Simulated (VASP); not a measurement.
Computed with r2SCAN meta-GGA, VASP's PBE PAW potentials (set 64) (plane waves; VASP).

Gaps are without spin-orbit coupling.

Q: Order these relaxed crystals by band gap, smallest first: CaCd2As2, P-3m1 (164); BAsO4, I-4 (82); NaTlO, P6_3mc (186); AlN, P6_3mc (186).

A: CaCd2As2, P-3m1 (164) (0.78 eV), NaTlO, P6_3mc (186) (1.35 eV), AlN, P6_3mc (186) (4.93 eV), BAsO4, I-4 (82) (5.36 eV)
